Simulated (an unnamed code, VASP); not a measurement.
**Cross-check of ZnCl2 between VASP and the unnamed code**

Wanted: the spread between two codes on one cell, functional and k mesh. The cell is generated by rule, not measured, and may not be a known phase. Of the first pair: The structure shown is the start of the unnamed-code relaxation below; VASP solves that cell, so the two are compared at the walk's first step.

Main program and level: unnamed code; plane waves, with VASP 6.6.1 beside it; PBE with D3(BJ).

**1. The structure**

The structure is trigonal, space group P-3m1 (No. 164). Conventional cell: a = 3.670 Å, b = 3.670 Å, c = 5.900 Å, α = 90.00°, β = 90.00°, γ = 120.00°. Cl has 3 Zn at 2.51 Å nearest. Nearest to Zn lie 6 Cl at 2.51 Å. Farther neighbours and most contacts between anions are not listed.

**2. The unnamed code: relaxation, PBE with D3(BJ)**

The unnamed code runs on its default PAW (the set named soft_2) files.

The two programs are compared at the cell with which this relaxation starts, whose forces are those of its first step.

File input.yaml:

```yaml
crystal:
  lattice:
    - [3.67, 0.0, 0.0]
    - [-1.835, 3.1783132319, 0.0]
    - [0.0, 0.0, 5.9]
  atoms:
    - { symbol: Cl, position: [0.3333333333, 0.6666666667, 0.0] }
    - { symbol: Zn, position: [0.0, 0.0, 0.2288135593] }
    - { symbol: Cl, position: [0.6666666667, 0.3333333333, 0.4576271186] }
kpoints:
  mp_grid: { grid: [8, 8, 4] }
scf:
  occupations: { method: fixed }
  max_iter: 120
hamiltonian:
  xc: pbe
  dispersion: d3bj
output: {}
relax:
  f_tol: 0.01
  max_steps: 40
  cell: { fix: [a, b, angles] }
```

Launch:

```
dft run input.yaml --threads 4 --pin off --max-ram 10240MiB --backend cpu --events-out ev --progress --plain --runs-dir out
```

Numbers of over 12 decimals in the logs are rounded to 6 here.

The log of the run:

```text
Engine: dft, x86_64-unknown-linux-gnu
Pseudopotentials: kind: paw
Pseudopotential: Cl, paw, valence charge 7, recommended cutoff 420 eV (normal), Cl.paw
Pseudopotential: Zn, paw, valence charge 12, recommended cutoff 420 eV (normal), Zn.paw
Functional definition: PBE
  parameter kappa = 0.804
  parameter beta = 0.066725
  exchange = pbe_x(kappa = kappa, mu = beta*pi^2/3)
  correlation = pbe_c(beta = beta)
Crystal: 3 atoms, lattice volume = 68.820 Å³
Basis set: ecut = 420 eV, 1339 PW (Γ), exchange–correlation on 50×50×80 points (8 copies of the dense FFT grid, shifted against one another)
Bands: 17, of which v1, the nominal top of the filled ones, is band 13 counted from 1 (12 counted from 0)
Symmetry: 12 space group operations
Space group: P-3m1 (ITA 164), of the structure as read, at distance tolerance 4.1e-5 Å
k-points: 35 of 256
Non-local potential: Cl, projectors of the file, l = 0: 2, l = 1: 2, l = 2: 2
Non-local potential: Zn, projectors of the file, l = 0: 2, l = 1: 2, l = 2: 3, l = 3: 1
PAW form: soft (Blöchl's): semilocal exchange-correlation on the pseudo side does not see the compensation charge
PAW one-centre angular grid: Cl, 110 points (default); XC on 64 Gauss nodes
PAW one-centre angular grid: Zn, 590 points (default); XC on 64 Gauss nodes
Initial density: superposition of atomic densities (neutral atoms: chi_scale 0, normalization atom), corrected by the library's trained network
Initial wavefunctions: pseudopotential atomic-orbital guess
Functional: x = pbe(κ = 0.804, μ = 0.219515), c = pbe(β = 0.066725)
SCF iter   1: F=—  HF=-5481.912877 eV  |F-HF|=—  |Δ(HF+E_count)|=         —  Δρ=1.05e-3  dr2=8.85e-4  ethr=1.77e-3  ⟨swp⟩=5.0  Hψ=2889  notcnv=0  defer=67
preconditioner: auto → Resta (q_TF=auto, 2.320 Å⁻¹)  ε∞=4.4  [insulator: Δε(μ)=3.949 eV  Ē_g=12.363 eV  n_scr=22 (ndim 8)  ℏωp=22.8 eV  f_vac=0.110  ε∞_Penn≈4.4]
SCF iter   2: F=—  HF=-5481.912523 eV  |F-HF|=—  |Δ(HF+E_count)|=   3.54e-4  Δρ=4.12e-4  dr2=1.52e-4  ethr=3.40e-6  ⟨swp⟩=2.0  Hψ=1393  notcnv=0  defer=70
SCF iter   3: F=—  HF=-5481.912510 eV  |F-HF|=—  |Δ(HF+E_count)|=   1.25e-5  Δρ=2.92e-4  dr2=6.37e-5  ethr=5.83e-7  ⟨swp⟩=2.0  Hψ=977  notcnv=0  defer=67
SCF iter   4: F=—  HF=-5481.912524 eV  |F-HF|=—  |Δ(HF+E_count)|=   1.43e-5  Δρ=9.62e-5  dr2=5.79e-6  ethr=2.45e-7  ⟨swp⟩=2.0  Hψ=1001  notcnv=0  defer=44
SCF iter   5: F=—  HF=-5481.912524 eV  |F-HF|=—  |Δ(HF+E_count)|=   5.63e-7  Δρ=4.66e-5  dr2=1.77e-6  ethr=2.23e-8  ⟨swp⟩=2.3  Hψ=869  notcnv=0  defer=44
SCF iter   6: F=—  HF=-5481.912524 eV  |F-HF|=—  |Δ(HF+E_count)|=   6.86e-7  Δρ=1.39e-5  dr2=1.81e-7  ethr=6.81e-9  ⟨swp⟩=2.0  Hψ=1026  notcnv=0  defer=49
SCF iter   7: F=-5481.912524 eV  HF=-5481.912524 eV  |F-HF|=5.17e-9  |Δ(HF+E_count)|=   5.58e-9  Δρ=1.59e-6  dr2=2.43e-9  ethr=3.85e-10  ⟨swp⟩=4.0  Hψ=2078  notcnv=0
SCF 1 converged in 7 iterations: F = -5481.912524 eV  dr2 = 2.43e-9
  greatest PAW one-centre occupation: 0.990 electrons in one spin orbital (limit 2), on the Zn atom at site 1 (counted from 0), in its partial waves of l = 2
relax step   1: F+E_penalty+E_count = -5481.91252446 eV  Δ(F+E_penalty+E_count) = +0.000e0 eV  max|allowed force component| = 1.291e-1 eV/Å  Δτ_max = 0.0000 Å  P = -2.636 GPa  Ω = 68.820 Å³  fix = [a, b, alpha, beta, gamma]  reactions: a -3.332, b -3.332 GPa  (7 SCF iters, dr2 threshold 1.00e-7 eV, accepted)
[...]
relax step   2: F+E_penalty+E_count = -5481.91715083 eV  Δ(F+E_penalty+E_count) = -4.626e-3 eV  max|allowed force component| = 1.514e-2 eV/Å  Δτ_max = 0.0065 Å  P = -2.014 GPa  Ω = 68.054 Å³  energy of the carried Pulay correction = +2.111e-4 eV  fix = [a, b, alpha, beta, gamma]  reactions: a -2.876, b -2.876 GPa  (5 SCF iters, dr2 threshold 3.00e-7 eV, accepted)
[...]
relax step   3: F+E_penalty+E_count = -5481.91897428 eV  Δ(F+E_penalty+E_count) = -1.823e-3 eV  max|allowed force component| = 2.064e-2 eV/Å  Δτ_max = 0.0163 Å  P = -1.880 GPa  Ω = 67.064 Å³  energy of the carried Pulay correction = +4.872e-4 eV  fix = [a, b, alpha, beta, gamma]  reactions: a -2.813, b -2.813 GPa  (6 SCF iters, dr2 threshold 2.09e-7 eV, accepted)
[...]
relax step   4: F+E_penalty+E_count = -5481.91933862 eV  Δ(F+E_penalty+E_count) = -3.643e-4 eV  max|allowed force component| = 1.845e-3 eV/Å  Δτ_max = 0.0112 Å  P = -1.879 GPa  Ω = 66.554 Å³  energy of the carried Pulay correction = +6.309e-4 eV  fix = [a, b, alpha, beta, gamma]  reactions: a -2.836, b -2.836 GPa  (6 SCF iters, dr2 threshold 2.66e-8 eV, accepted)
[...]
relax step   5: F+E_penalty+E_count = -5481.91875963 eV  Δ(F+E_penalty+E_count) = +5.790e-4 eV  max|allowed force component| = 1.967e-3 eV/Å  Δτ_max = 0.0000 Å  P = -1.880 GPa  Ω = 66.554 Å³  fix = [a, b, alpha, beta, gamma]  reactions: a -2.835, b -2.835 GPa  stress off target by 3.03e-2 GPa on what of the cell is left free  SCF on the basis re-selected at this cell (its energy is not comparable with the rows above)  (6 SCF iters)
basis re-selected at this cell: Δ(F+E_penalty+E_count) = +5.790e-4 eV, ΔP = -0.001 GPa vs the last step (what re-selecting the basis moved, of the pressure what is left beyond the Pulay correction that the steps carried, after the strain that the cell walked since its last selection, with what the two solves' SCF thresholds leave and, on support functions, any second-order correction that the steps lacked; it is no m [...]
SCF converged after 6 iterations
Free energy (F): -5481.918760 eV
Harris-Foulkes:  -5481.918760 eV  (|F-HF|=4.73e-11)
Internal energy: -5481.918760 eV  (E = F + TS)
E sigma→0 (E₀):  -5481.918760 eV
Fermi energy:    2.668069 eV
--- Per-component energies (eV) ---
  E_band       = -50.523691
  E_kinetic    = 451.918580
  E_local      = -2725.088680  (includes V_loc(G=0)·N_el)
  E_nonlocal   = 676.614205
  E_hartree    = 1119.746105
  E_xc         = -349.412501
  E_vxc        = -293.472227  (∫ρ·V_xc dr)
  E_paw        = -3151.871027  (= ΣΔE_a)
  E_vpaw       = -399.987524  (= ΣTr[D̂ρ^β])
  E_aug_tail   = -0.000191  (compensation charges beyond the density's cutoff)
  E_ewald      = -1503.148276
  E_disp       = -0.676975  (pairwise vdW)
  E_smearing   = -0.000000  (= −TS)
  E_closure    = 0.000000  (closes the sum)
  Σ components = -5481.918760   (vs F -5481.918760, Δ=0.00e0)
--- Forces (eV/Å), atoms counted from 1 ---
  atom   1  Cl     0.00000000     0.00000000    -0.00196730
  atom   2  Zn     0.00000000    -0.00000000     0.00000000
  atom   3  Cl     0.00000000    -0.00000000     0.00196730
  max |Σ_I F_I| component: 3.70e-17 eV/Å
--- Stress (GPa, compression-positive) ---
       -2.835319       0.000000       0.000000
        0.000000      -2.835319      -0.000000
        0.000000      -0.000000       0.030256
  P = ⅓ Tr σ = -1.8801 GPa (-18.801 kbar)
--- Relaxed structure (4 steps of the walk, 4 accepted, 1 SCFs on fresh bases) ---
  F+E_penalty+E_count = -5481.91875963 eV   max|allowed force component| = 1.967e-3 eV/Å   (the final SCF, on the basis selected at the relaxed cell)
  cell:  # Å, volume = 66.5545 Å³
    - [3.670000, 0, 0]
    - [-1.835000, 3.178313, 0]
    - [0, 0, 5.705774]
  atoms:
    - { symbol: Cl, position: [0.333333, 0.666667, -0.00357253] }
    - { symbol: Zn, position: [0, 0, 0.228814] }
    - { symbol: Cl, position: [0.666667, 0.333333, 0.461200] }
```

Elapsed: 3.1 s, on 4 threads of AMD EPYC 7R43 (Zen 3), shared host; peak memory 0.45 GiB.

In the SCF lines HF is the Harris–Foulkes energy and dr2 the Hartree energy of the density residual, in eV; the loop may stop once dr2 is under the threshold and the program's other checks hold. Hψ counts applications of the Hamiltonian.

**3. VASP: single point, PBE with D3(BJ), start cell, pair 1**

The same cell, functional and mesh now go to VASP, with its own data sets.

Lines of VASP's logs that name or quote its potential files are left out.

File INCAR:

```
SYSTEM = ZnCl2
PREC = Accurate
ENCUT = 400
EDIFF = 1E-06
NELM = 120
ISMEAR = 0
SIGMA = 0.01
LREAL = .FALSE.
ALGO = Normal
GGA = PE
IVDW = 12
NBANDS = 19
LORBIT = 11
LWAVE = .FALSE.
LCHARG = .FALSE.
ISIF = 2
LASPH = .TRUE.
GGA_COMPAT = .FALSE.
EFERMI = MIDGAP
```

File POSCAR:

```
ZnCl2
1.0
    3.6700000000      0.0000000000      0.0000000000
   -1.8350000000      3.1783130000      0.0000000000
    0.0000000000      0.0000000000      5.9000000000
Cl Zn
2 1
Direct
    0.3333332809      0.6666665618      0.0000000000
    0.6666667191      0.3333334382      0.4576271186
    0.0000000000      0.0000000000      0.2288135593
```

File KPOINTS:

```
Automatic mesh
0
Gamma
8 8 4
0 0 0
```

The projector-augmented-wave data sets are Cl and Zn (PBE family, release 64).

Launch:

```
mpirun -np 1 vasp_std
```

The log of the run:

```text
[banner, memory and clock lines left out]
running    1 mpi-ranks, on    1 nodes
 distrk:  each k-point on    1 cores,    1 groups
 distr:  one band on    1 cores,    1 groups

 POSCAR found type information on POSCAR ClZn
 POSCAR found :  2 types and       3 ions
 LDA part: xc-table for (Slater+PW92), standard interpolation
 POSCAR, INCAR and KPOINTS ok, starting setup
 FFT: planning ... GRIDC
 FFT: planning ... GRID_SOFT
 FFT: planning ... GRID
 WAVECAR not read
 entering main loop
       N       E                     dE             d eps       ncg     rms          rms(c)
DAV:   1     0.171530442642E+03    0.17153E+03   -0.10789E+04  1330   0.122E+03
DAV:   2     0.785470828148E+01   -0.16368E+03   -0.15658E+03  1518   0.279E+02
DAV:   3    -0.824146051038E+01   -0.16096E+02   -0.16013E+02  1537   0.938E+01
DAV:   4    -0.854374707353E+01   -0.30229E+00   -0.30202E+00  1695   0.139E+01
DAV:   5    -0.854819410582E+01   -0.44470E-02   -0.44465E-02  1629   0.164E+00    0.653E+00
DAV:   6    -0.802229228840E+01    0.52590E+00   -0.84614E-01  1698   0.365E+01    0.497E+00
DAV:   7    -0.799286055990E+01    0.29432E-01   -0.49587E-01  1602   0.527E+00    0.239E+00
DAV:   8    -0.799090336120E+01    0.19572E-02   -0.65974E-02  1745   0.412E+00    0.436E-01
DAV:   9    -0.798996932729E+01    0.93403E-03   -0.12387E-02  1632   0.321E+00    0.153E-01
DAV:  10    -0.799006596358E+01   -0.96636E-04   -0.18375E-03  1658   0.508E-01    0.641E-02
DAV:  11    -0.799012413068E+01   -0.58167E-04   -0.48533E-04  1662   0.539E-01    0.372E-02
DAV:  12    -0.799012090330E+01    0.32274E-05   -0.16139E-04  1761   0.213E-01    0.187E-02
DAV:  13    -0.799012197629E+01   -0.10730E-05   -0.19294E-05  1618   0.326E-02    0.736E-03
DAV:  14    -0.799012149281E+01    0.48348E-06   -0.15306E-06  1328   0.313E-02
   1 F= -.86444761E+01 E0= -.86444761E+01  d E =0.000000E+00
```

OUTCAR, selected parts (step 3):

```text
ion  position               nearest neighbor table
   1  0.333  0.667  0.000-   3 2.51   3 2.51   3 2.51
   2  0.667  0.333  0.458-   3 2.51   3 2.51   3 2.51
   3  0.000  0.000  0.229-   1 2.51   2 2.51   1 2.51   2 2.51   2 2.51   1 2.51

  LATTYP: Found a hexagonal cell.
 ALAT       =     3.6700000000
 C/A-ratio  =     1.6076294278

 Subroutine GETGRP returns: Found 12 space group operations
 (whereof  6 operations were pure point group operations)

The static configuration has the point symmetry C_3v.
 The point group associated with its full space group is D_3d.

 Found     35 irreducible k-points:

   k-points           NKPTS =     35   k-points in BZ     NKDIM =     35   number of bands    NBANDS=     19

   dimension x,y,z NGX =    24 NGY =   24 NGZ =   40
   dimension x,y,z NGXF=    48 NGYF=   48 NGZF=   80

   ENCUT  =  400.0 eV  29.40 Ry    5.42 a.u.   5.98  5.98  9.62*2*pi/ulx,y,z

   NELECT =      26.0000    total number of electrons

 k-points in reciprocal lattice and weights: Automatic mesh
   0.00000000  0.00000000  0.00000000       0.004
   0.12500000  0.00000000  0.00000000       0.023
   0.25000000  0.00000000  0.00000000       0.023
   0.37500000 -0.00000000  0.00000000       0.023
   0.50000000  0.00000000  0.00000000       0.012
   0.12500000  0.12500000  0.00000000       0.023
   0.25000000  0.12500000  0.00000000       0.047
   0.37500000  0.12500000  0.00000000       0.047
   0.25000000  0.25000000  0.00000000       0.023
[...]
0.25000000  0.25000000  0.50000000       0.023
   0.37500000  0.25000000  0.50000000       0.023

 average (electrostatic) potential at core
       1 -94.0428       2 -94.0428       3 -37.4964

 E-fermi :   1.5810

 k-point     1 :       0.0000    0.0000    0.0000
  band No.  band energies     occupation
    ...
      9      -0.8127      2.00000
     10      -0.8127      2.00000
     11      -0.5033      2.00000
     12      -0.5033      2.00000
     13      -0.4266      2.00000
     14       3.5530      0.00000
     15       6.1080      0.00000
     16       8.7375      0.00000
     17       8.7375      0.00000
     18      10.4265      0.00000
    ...

 k-point     2 :       0.1250    0.0000    0.0000
  band No.  band energies     occupation
    ...
      9      -1.4377      2.00000
     10      -1.0584      2.00000
     11      -0.8100      2.00000
     12      -0.4292      2.00000
     13      -0.4220      2.00000
     14       4.0927      0.00000
     15       6.6684      0.00000
     16       8.0058      0.00000
     17       8.9854      0.00000
     18      10.8361      0.00000
    ...

 k-point     3 :       0.2500    0.0000    0.0000
  band No.  band energies     occupation
    ...
      9      -2.3658      2.00000
     10      -1.5179      2.00000
     11      -1.4867      2.00000
     12      -0.4523      2.00000
     13      -0.3998      2.00000
     14       4.7082      0.00000
     15       6.9777      0.00000
     16       8.3671      0.00000
     17       9.3612      0.00000
     18       9.9873      0.00000
    ...

 Edisp (eV)   -0.65435

  Total      -1.48438    -1.48438    -0.58730     0.00000    -0.00000     0.00000
  in kB     -34.55735   -34.55734   -13.67275     0.00000    -0.00000     0.00000
  external pressure =      -27.60 kB  Pullay stress =        0.00 kB

  energy-cutoff  :      400.00
  volume of cell :       68.82
      direct lattice vectors                 reciprocal lattice vectors
     3.670000000  0.000000000  0.000000000     0.272479564  0.157316161  0.000000000
    -1.835000000  3.178313000  0.000000000     0.000000000  0.314632322  0.000000000
     0.000000000  0.000000000  5.900000000     0.000000000  0.000000000  0.169491525

 POSITION                                       TOTAL-FORCE (eV/Angst)
 -----------------------------------------------------------------------------------
      0.00000      2.11888      0.00000        -0.000000      0.000000      0.115843
      1.83500      1.05944      2.70000        -0.000000      0.000000     -0.115843
      0.00000      0.00000      1.35000         0.000000      0.000000      0.000000
 -----------------------------------------------------------------------------------
    total drift:                               -0.000000     -0.000000      0.000324

  FREE ENERGIE OF THE ION-ELECTRON SYSTEM (eV)
  ---------------------------------------------------
  free  energy   TOTEN  =        -8.6444761180 eV

  energy  without entropy=       -8.6444761180  energy(sigma->0) =       -8.64447612

 total charge
# of ion       s       p       d       tot
------------------------------------------
    1        1.604   3.504   0.000   5.107
    2        1.604   3.504   0.000   5.107
    3        0.394   0.314   9.836  10.545
--------------------------------------------------
tot          3.601   7.321   9.836  20.759

[... 3 further parts left out ...]
```

The run ends at a pressure of -2.76 GPa, with forces up to 0.12 eV/Å.

**4. Side by side**

Known differences besides the potentials themselves: fixed occupations in the unnamed code, narrow Gaussian smearing in VASP; the cutoff is 420 eV in the unnamed code and 400 eV in VASP. Total energies have different zeros and are not compared.

Forces (eV/Å; atoms numbered as in POSCAR):

```
atom       unnamed x, y, z          VASP x, y, z
 Cl1   0.000, 0.000, 0.129   0.000, 0.000, 0.116
 Cl2  0.000, 0.000, -0.129  0.000, 0.000, -0.116
 Zn3   0.000, 0.000, 0.000   0.000, 0.000, 0.000
```

The forces differ by 6.3 meV/Å r.m.s., which is 11.5 % of the r.m.s. force of 0.055 eV/Å (both taken over all components).

**5. The unnamed code: relaxation, PBE with D3(BJ)**

This run makes the geometry at which the two programs are then compared. The cell compared in this pair holds 66.55 Å³, against 68.82 Å³ for the pair before.

The structure compared here is the end of the unnamed-code relaxation.

This is the run of step 2 again, met here at its other cell.

**6. VASP: single point, PBE with D3(BJ), cell relaxed in part, pair 2**

The same cell, functional and mesh now go to VASP, with its own data sets.

Edit INCAR of step 3 so:

```diff
@@ -2,3 +2,3 @@
 PREC = Accurate
-ENCUT = 400
+ENCUT = 500
 EDIFF = 1E-06
```

File POSCAR:

```
ZnCl2
1.0
    3.6700000000      0.0000000000      0.0000000000
   -1.8350000000      3.1783132319      0.0000000000
    0.0000000000      0.0000000000      5.7057743206
Cl Zn
2 1
Direct
    0.3333333333      0.6666666667      0.9964274665
    0.6666666667      0.3333333333      0.4611996521
    0.0000000000      0.0000000000      0.2288135593
```

KPOINTS is that of step 3.

Launch:

```
mpirun -np 1 vasp_std
```

The log of the run:

```text
[... set-up lines as in an earlier step ...]
 entering main loop
       N       E                     dE             d eps       ncg     rms          rms(c)
DAV:   1     0.192728343115E+03    0.19273E+03   -0.12274E+04  1330   0.145E+03
DAV:   2     0.944103474089E+01   -0.18329E+03   -0.17544E+03  1537   0.310E+02
DAV:   3    -0.816654531620E+01   -0.17608E+02   -0.17509E+02  1526   0.100E+02
DAV:   4    -0.851688800128E+01   -0.35034E+00   -0.34997E+00  1701   0.152E+01
[...]
DAV:  12    -0.797480741543E+01    0.70036E-05   -0.17570E-04  1796   0.245E-01    0.187E-02
DAV:  13    -0.797480897975E+01   -0.15643E-05   -0.21256E-05  1545   0.325E-02    0.710E-03
DAV:  14    -0.797480836440E+01    0.61535E-06   -0.16709E-06  1303   0.289E-02
   1 F= -.86516444E+01 E0= -.86516444E+01  d E =0.000000E+00
```

Parts of OUTCAR (step 6):

```text
 Edisp (eV)   -0.67684

  Total      -1.16704    -1.16704     0.02249    -0.00000    -0.00000     0.00000
  in kB     -28.09437   -28.09437     0.54129    -0.00000    -0.00000     0.00000
  external pressure =      -18.55 kB  Pullay stress =        0.00 kB

 POSITION                                       TOTAL-FORCE (eV/Angst)
 -----------------------------------------------------------------------------------
     -0.00000      2.11888      5.68539        -0.000000     -0.000000     -0.014376
      1.83500      1.05944      2.63150         0.000000      0.000000      0.014376
      0.00000      0.00000      1.30556         0.000000      0.000000     -0.000000
 -----------------------------------------------------------------------------------
    total drift:                               -0.000000     -0.000001      0.000341

  FREE ENERGIE OF THE ION-ELECTRON SYSTEM (eV)
  ---------------------------------------------------
  free  energy   TOTEN  =        -8.6516443502 eV

  energy  without entropy=       -8.6516443502  energy(sigma->0) =       -8.65164435

[... 1 part as in an earlier step ...]

[... 2 further parts left out ...]
[key lines of the parts left out:]
E-fermi :   1.9051
```

The run ends at a pressure of -1.85 GPa, with forces up to 0.014 eV/Å.

**7. Comparison**

What differs besides the data sets and the points named for the pairs above, as far as they apply: the cutoff is 420 eV in the unnamed code and 500 eV in VASP; the unnamed code's pressure holds a Pulay correction, VASP's none. Total energies have different zeros and are not compared.

The two programs side by side:

| quantity | unnamed code | VASP | difference |
| --- | --- | --- | --- |
| pressure (GPa) | -1.88 | -1.85 | -0.03 |
| gap on the k mesh (eV) | 3.899 | 3.901 | -0.002 |

The largest component of a force difference here is 12 meV/Å. A gap on the mesh is an upper bound, since the band edges may lie between its points.

**8. What came out**

```
r.m.s. force difference (single point, PBE with D3(BJ), start cell, pair 1)                   : 6.3 meV/Å
difference in gap on the k mesh (single point, PBE with D3(BJ), cell relaxed in part, pair 2) : -0.0021 eV
```

The r.m.s. force difference is 6.3 meV/Å (single point, PBE with D3(BJ), start cell, pair 1), within the 12 meV/Å picked in this series as the mark of a large difference. Such differences can come from data sets, numerical settings and the points named under the comparisons, not from the functional's error against experiment.

[Lines on the potential files, build, host, timing and source positions are cut from VASP's logs without a mark.]

[Logs are printed without paths, hosts, clocks, repeated set-up lines and the standing remarks that a program may print on its own settings, such as how far it seeks lower states.]

[Hosts, paths, dates, database ids (printed as entryN), source tags and the programs' standing remarks are cut or masked in the printed files.]

[VASP runs that did not converge can be left out without a line of their own.]
